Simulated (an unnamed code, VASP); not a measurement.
# Hf3N2 in two plane-wave programs, part 2 of 2

Aim: how closely do two programs agree when they are given the same cell, functional and k mesh? Of the first pair: The structure shown is the start of the unnamed-code relaxation below; VASP solves that cell, so the two are compared at the walk's first step.

VASP 6.6.1 and the unnamed code.

So far: The structure; the unnamed code: relaxation, PBE; VASP: single point, PBE, start cell, pair 1.

## Step 4: Comparison

Known differences besides the potentials themselves: the data sets hold 88 valence electrons in the unnamed code (on its default PAW (the set named soft_2) files) and 40 in VASP; the cutoff is 420 eV in the unnamed code and 520 eV in VASP. Total energies have different zeros and are not compared.

Forces (eV/Å; atoms numbered as in POSCAR):

```
atom       unnamed x, y, z          VASP x, y, z
 Hf1   0.000, 0.000, 0.941   0.000, 0.000, 0.848
 Hf2   0.000, 0.000, 0.000   0.000, 0.000, 0.000
 Hf3  0.000, 0.000, -0.941  0.000, 0.000, -0.848
  N4   0.000, 0.000, 0.981   0.000, 0.000, 0.952
  N5  0.000, 0.000, -0.981  0.000, 0.000, -0.952
```

The forces differ by 36 meV/Å r.m.s., which is 7.6 % of the r.m.s. force of 0.466 eV/Å (both taken over all components). Where the cell holds vacuum, a pressure given here is an average over it and none of the material.

## Step 5: What the set-up changes

Further runs change the set-up of one program: the unnamed code's method, potentials or start, or VASP's data sets, cutoff or form of LDA. The table gives that difference for each run.

```
                                run  r.m.s. force difference (meV/Å)
                           as above                               36
VASP with the data sets Hf_sv and N                               21
```

## Step 6: unnamed code: relaxation, PBE

This run makes the geometry at which the two programs are then compared.

The structure compared here is the end of the unnamed-code relaxation.

This is the run of step 2 again, met here at its other cell.

## Step 7: VASP: single point, PBE, cell relaxed in part, pair 2

The same cell, functional, mesh and smearing now go to VASP, with its own data sets.

INCAR

```
SYSTEM = Hf3N2
PREC = Accurate
ENCUT = 600
EDIFF = 1E-06
NELM = 120
ISMEAR = -1
SIGMA = 0.05
LREAL = .FALSE.
ALGO = Normal
GGA = PE
NBANDS = 26
LASPH = .TRUE.
LORBIT = 11
LWAVE = .FALSE.
LCHARG = .FALSE.
ISIF = 2
GGA_COMPAT = .FALSE.
KPAR = 2
```

POSCAR

```
Hf3N2
1.0
    3.1595190300      0.0000000000      0.0000000000
   -1.5797595150      2.7362237437      0.0000000000
    0.0000000000      0.0000000000     19.8000000000
Hf N
3 2
Direct
    0.3333333333      0.6666666666      0.6344666551
    0.6666666666      0.3333333333      0.5000000000
    0.9999999999      1.0000000000      0.3655333449
    0.9999999999      1.0000000000      0.5656472633
    0.3333333333      0.6666666666      0.4343527367
```

KPOINTS

```
Automatic mesh
0
Gamma
12 12 1
0 0 0
```

PAW data sets: Hf_pv and N (PBE family, release 64).

On the command line:

```sh
> mpirun -np 2 vasp_std
```

Numbers of over 12 decimals in the logs are rounded to 6 here.

What it wrote:

```text
[... set-up lines as in an earlier step ...]
 entering main loop
       N       E                     dE             d eps       ncg     rms          rms(c)
DAV:   1     0.233564961387E+03    0.23356E+03   -0.23523E+04  1204   0.149E+03
DAV:   2    -0.361405965328E+02   -0.26971E+03   -0.26514E+03  1234   0.346E+02
DAV:   3    -0.582894490678E+02   -0.22149E+02   -0.21843E+02  1196   0.783E+01
DAV:   4    -0.592107337826E+02   -0.92128E+00   -0.90013E+00  1376   0.155E+01
[...]
DAV:  21    -0.511852974270E+02   -0.14539E-04   -0.91651E-07   792   0.603E-03    0.211E-03
DAV:  22    -0.511853122639E+02   -0.14837E-04   -0.82227E-07   798   0.405E-03    0.754E-03
DAV:  23    -0.511853128772E+02   -0.61329E-06   -0.58746E-08   624   0.144E-03
   1 F= -.51185313E+02 E0= -.51160545E+02  d E =-.495364E-01
```

Hardware: 2 MPI ranks of Intel Xeon Platinum 8488C (Sapphire Rapids), shared host.

OUTCAR, selected parts (step 7):

```text
  Total       -0.8089777     -0.8089777     -0.7548124      0.0000000      0.0000000      0.0000000
  in kB       -7.5719782     -7.5719782     -7.0649949      0.0000000      0.0000000      0.0000000
  external PRESSURE =      -7.4029838 kB  Pullay stress =       0.0000000 kB

 POSITION                                       TOTAL-FORCE (eV/Angst)
 -----------------------------------------------------------------------------------
     -0.00000      1.82415     12.56244        -0.000000      0.000000     -0.118290
      1.57976      0.91207      9.90000         0.000000     -0.000000      0.000000
      3.15952      0.00000      7.23756         0.000000     -0.000000      0.118290
      3.15952      0.00000     11.19982         0.000000      0.000000     -0.021440
     -0.00000      1.82415      8.60018        -0.000000     -0.000000      0.021440
 -----------------------------------------------------------------------------------
    total drift:                                0.000000      0.000000      0.000014

  FREE ENERGIE OF THE ION-ELECTRON SYSTEM (eV)
  ---------------------------------------------------
  free  energy   TOTEN  =       -51.1853128772 eV

  energy  without entropy=      -51.1357764584  energy(sigma->0) =      -51.16054467

[... 1 part as in an earlier step ...]

[... 2 further parts left out ...]
[key lines of the parts left out:]
E-fermi :   0.2745
```

## Step 8: Comparison

What differs besides the data sets and the points named for the pairs above, as far as they apply: the data sets hold 88 valence electrons in the unnamed code (on its default PAW (the set named soft_2) files) and 40 in VASP; the cutoff is 420 eV in the unnamed code and 600 eV in VASP; the unnamed code's pressure holds a Pulay correction, VASP's none. Total energies have different zeros and are not compared.

Compared:

```
      quantity  unnamed  VASP  difference
pressure (GPa)    0.00  -0.74       +0.74
```

Forces (eV/Å; atoms numbered as in POSCAR):

```
atom       unnamed x, y, z          VASP x, y, z
 Hf1   0.000, 0.000, 0.001  0.000, 0.000, -0.118
 Hf2   0.000, 0.000, 0.000   0.000, 0.000, 0.000
 Hf3  0.000, 0.000, -0.001   0.000, 0.000, 0.118
  N4   0.000, 0.000, 0.000  0.000, 0.000, -0.021
  N5   0.000, 0.000, 0.000   0.000, 0.000, 0.021
```

The forces differ by 44 meV/Å r.m.s., where the r.m.s. force is 0.000 eV/Å in the unnamed code and 0.044 eV/Å in VASP: the atoms lie near their places of rest in the unnamed code, so a percentage would say little (all taken over all components). Where the cell holds vacuum, a pressure given here is an average over it and none of the material.

## Step 9: Outcome

| Item | Value |
| --- | --- |
| r.m.s. force difference (single point, PBE, start cell, pair 1) | 7.6 % of the r.m.s. force |
| r.m.s. force difference (single point, PBE, cell relaxed in part, pair 2) | 44 meV/Å |
| difference in pressure (single point, PBE, cell relaxed in part, pair 2) | 0.74 GPa |

What this shows: The r.m.s. force difference is 44 meV/Å (single point, PBE, cell relaxed in part, pair 2), beyond the 12 meV/Å picked in this series as the mark of a large difference. The data sets hold unlike numbers of valence electrons (88 in the unnamed code and 40 in VASP), so part of the differences may come from the potentials. Single point, PBE, start cell, pair 1, VASP with the data sets Hf_sv and N: r.m.s. force difference goes from 36 to 21 meV/Å. What causes the difference of the single point, PBE, cell relaxed in part, pair 2 pair stays open here. How closely two codes agree says nothing of how well the functional describes the real material.

[Lines on the potential files, build, host, timing and source positions are cut from VASP's logs without a mark.]

[Logs are printed without paths, hosts, clocks, repeated set-up lines and the standing remarks that a program may print on its own settings, such as how far it seeks lower states.]

[Hosts, paths, dates, database ids (printed as entryN), source tags and the programs' standing remarks are cut or masked in the printed files.]

[VASP runs that did not converge can be left out without a line of their own.]
